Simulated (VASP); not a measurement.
Output of a VASP run:

OUTCAR:
```
 ion  position               nearest neighbor table
   1  0.401  0.401  0.401-   4 2.90   4 2.90   4 2.90   3 3.26   3 3.26   3 3.26
   2  0.599  0.599  0.599-   5 2.90   5 2.90   5 2.90   3 3.26   3 3.26   3 3.26
   3  0.000  0.000  0.000-   2 3.26   2 3.26   1 3.26   1 3.26   2 3.26   1 3.26
   4  0.782  0.782  0.782-   1 2.90   1 2.90   1 2.90
   5  0.218  0.218  0.218-   2 2.90   2 2.90   2 2.90
  LATTYP: Found a trigonal (rhomboedric) cell.
 ALAT       =    10.8434059188
 COS(alpha) =     0.9222113914
 Subroutine PRICEL returns:
 Original cell was already a primitive cell.
 Subroutine GETGRP returns: Found 12 space group operations
The static configuration has the point symmetry D_3d.
The dynamic configuration has the point symmetry D_3d.
 Subroutine INISYM returns: Found 12 space group operations
 Subroutine IBZKPT returns following result:
 Found     32 irreducible k-points:

 Following reciprocal coordinates:
            Coordinates               Weight
  0.000000  0.000000  0.000000      1.000000
  0.166667  0.000000 -0.000000      6.000000
  0.333333  0.000000 -0.000000      6.000000
  0.500000 -0.000000 -0.000000      3.000000
  0.166667  0.166667 -0.000000      6.000000
  0.333333  0.166667 -0.000000     12.000000
  0.500000  0.166667 -0.000000     12.000000
 -0.333333  0.166667  0.000000     12.000000
 -0.166667  0.166667  0.000000      6.000000
  0.333333  0.333333 -0.000000      6.000000
  0.500000  0.333333 -0.000000     12.000000
 -0.333333  0.333333  0.000000      6.000000
  0.500000  0.500000 -0.000000      3.000000
  0.166667  0.166667  0.166667      2.000000
  0.333333  0.166667  0.166667      6.000000
  0.500000  0.166667  0.166667      6.000000
 -0.333333  0.166667  0.166667      6.000000
 -0.166667  0.166667  0.166667      6.000000
  0.333333  0.333333  0.166667      6.000000
  0.500000  0.333333  0.166667     12.000000
 -0.333333  0.333333  0.166667     12.000000
 -0.166667  0.333333  0.166667     12.000000
  0.500000  0.500000  0.166667      6.000000
 -0.333333  0.500000  0.166667     12.000000
 -0.166667  0.500000  0.166667      6.000000
 -0.333333 -0.333333  0.166667      6.000000
  0.333333  0.333333  0.333333      2.000000
  0.500000  0.333333  0.333333      6.000000
 -0.333333  0.333333  0.333333      6.000000
  0.500000  0.500000  0.333333      6.000000
 -0.333333  0.500000  0.333333      6.000000
  0.500000  0.500000  0.500000      1.000000
   k-points           NKPTS =     32   k-points in BZ     NKDIM =     32   number of bands    NBANDS=     28
   number of dos      NEDOS =    301   number of ions     NIONS =      5
   total plane-waves  NPLWV = 373248
   dimension x,y,z NGX =    72 NGY =   72 NGZ =   72
   dimension x,y,z NGXF=   144 NGYF=  144 NGZF=  144
   ions per type =               2   1   2
   PREC   = accura    normal or accurate (medium, high low for compatibility)
   ISTART =      0    job   : 0-new  1-cont  2-samecut
   ICHARG =      2    charge: 1-file 2-atom 10-const
   ISPIN  =      1    spin polarized calculation?
   LNONCOLLINEAR =      F non collinear calculations
   LSORBIT =      F    spin-orbit coupling
   INIWAV =      1    electr: 0-lowe 1-rand  2-diag
   ENCUT  =  400.0 eV  29.40 Ry    5.42 a.u.  17.68 17.68 17.68*2*pi/ulx,y,z
   NELM   =    100;   NELMIN=  2; NELMDL= -5     # of ELM steps
   EDIFF  = 0.1E-05   stopping-criterion for ELM
   LREAL  =      F    real-space projection
   NLSPLINE    = F    spline interpolate recip. space projectors
   LMAXMIX     =    4 max onsite mixed and CHGCAR
   VOSKOWN=      0    Vosko Wilk Nusair interpolation
   EDIFFG = 0.1E-04   stopping-criterion for IOM
   NSW    =      0    number of steps for IOM
   NBLOCK =      1;   KBLOCK =      1    inner block; outer block
   IBRION =     -1    ionic relax: 0-MD 1-quasi-New 2-CG
   NFREE  =      0    steps in history (QN), initial steepest desc. (CG)
   ISIF   =      2    stress and relaxation
   ISYM   =      2    0-nonsym 1-usesym 2-fastsym
   TEIN   =    0.0    initial temperature
...
```

OSZICAR:
```
       N       E                     dE             d eps       ncg     rms          rms(c)
DAV:   1     0.413392805122E+03    0.41339E+03   -0.19642E+04  1792   0.139E+03
DAV:   2     0.255359112889E+02   -0.38786E+03   -0.37743E+03  2020   0.380E+02
DAV:   3    -0.185449826069E+02   -0.44081E+02   -0.42814E+02  2344   0.145E+02
DAV:   4    -0.201727773644E+02   -0.16278E+01   -0.16173E+01  2076   0.302E+01
DAV:   5    -0.202397015073E+02   -0.66924E-01   -0.66853E-01  2560   0.608E+00    0.527E+00
DAV:   6    -0.194524005363E+02    0.78730E+00   -0.19726E+00  2240   0.845E+00    0.362E+00
DAV:   7    -0.194678370464E+02   -0.15437E-01   -0.47449E-01  2040   0.297E+00    0.188E+00
DAV:   8    -0.194747383319E+02   -0.69013E-02   -0.73257E-02  2540   0.133E+00    0.595E-01
DAV:   9    -0.194741606263E+02    0.57771E-03   -0.11810E-02  2300   0.622E-01    0.245E-01
DAV:  10    -0.194744784004E+02   -0.31777E-03   -0.17966E-03  2116   0.216E-01    0.986E-02
DAV:  11    -0.194746379262E+02   -0.15953E-03   -0.28824E-04  2384   0.886E-02    0.282E-02
DAV:  12    -0.194746461535E+02   -0.82273E-05   -0.28133E-05  1780   0.316E-02    0.219E-02
DAV:  13    -0.194746499942E+02   -0.38407E-05   -0.91762E-06  1692   0.200E-02    0.244E-03
DAV:  14    -0.194746501359E+02   -0.14172E-06   -0.10848E-06  1380   0.751E-03
   1 F= -.19474650E+02 E0= -.19474650E+02  d E =-.402520E-13
```

File OUTCAR:
```
------------------------ aborting loop because EDIFF is reached ----------------------------------------
  FORCE on cell =-STRESS in cart. coord.  units (eV):
  Direction    XX          YY          ZZ          XY          YZ          ZX
  --------------------------------------------------------------------------------------
  Total       -0.0102723     -0.0102723      0.0203007      0.0000000     -0.0000000      0.0000000
  in kB       -0.0983938     -0.0983938      0.1944512      0.0000000     -0.0000000      0.0000000
  external PRESSURE =      -0.0007788 kB  Pullay stress =       0.0000000 kB
  volume of cell :      167.27
      direct lattice vectors                 reciprocal lattice vectors
     2.138497060  1.234662095 10.558498556     0.233809066  0.134989701  0.031570145
    -2.138497060  1.234662095 10.558498556    -0.233809066  0.134989701  0.031570145
     0.000000000 -2.469324190 10.558498556     0.000000000 -0.269979401  0.031570145
 POSITION                                       TOTAL-FORCE (eV/Angst)
 -----------------------------------------------------------------------------------
      0.00000     -0.00000     12.68899         0.000000     -0.000000      0.019119
      0.00000     -0.00000     18.98651         0.000000      0.000000     -0.019119
      0.00000      0.00000      0.00000         0.000000      0.000000      0.000000
      0.00000     -0.00000     24.76439         0.000000     -0.000000      0.004226
      0.00000     -0.00000      6.91110         0.000000      0.000000     -0.004226
 -----------------------------------------------------------------------------------
    total drift:                               -0.000000      0.000000      0.000000
  FREE ENERGIE OF THE ION-ELECTRON SYSTEM (eV)
  ---------------------------------------------------
  free  energy   TOTEN  =       -19.4746501359 eV

  energy  without entropy=      -19.4746501359  energy(sigma->0) =      -19.47465014
```
(Selected blocks of OUTCAR.)

POSCAR:
```
Bi2TeSe2
1
    2.1384970596     1.2346620950    10.5584985560
   -2.1384970596     1.2346620950    10.5584985560
   -0.0000000000    -2.4693241902    10.5584985560
Bi Te Se
2 1 2
Direct
  0.4005932242   0.4005932242   0.4005932242
  0.5994067758   0.5994067758   0.5994067758
  0.0000000000   0.0000000000   0.0000000000
  0.7818155180   0.7818155180   0.7818155180
  0.2181844820   0.2181844820   0.2181844820
```

Question: Write an INCAR and KPOINTS that could have produced this output.

Answer: This is not unique; one that fits is the input of the run itself, PBE GGA, plane waves, VASP's PBE PAW potentials (set 64).

**INCAR**
```
SYSTEM = Bi2TeSe2
PREC = Accurate
ENCUT = 400
EDIFF = 1E-6
NELM = 100
ALGO = Normal
LREAL = .FALSE.
LASPH = .TRUE.
ISMEAR = 0
SIGMA = 0.05
GGA = PE
LMAXMIX = 4
LWAVE = .FALSE.
LCHARG = .TRUE.
```

File KPOINTS:
```
Automatic mesh
0
Gamma
6 6 6
0 0 0
```

POTCAR, in this order: Bi_d Te Se (PBE.64 set). Program: vasp_std.

Without a dispersion term in the relaxation, distances and binding between the weakly bound layers, chains or molecules are unreliable, and so is what depends on them.

The structure comes from a computed database's Bi2TeSe2 entry (R-3m); how it stands against other phases isn't given here. It was relaxed first.
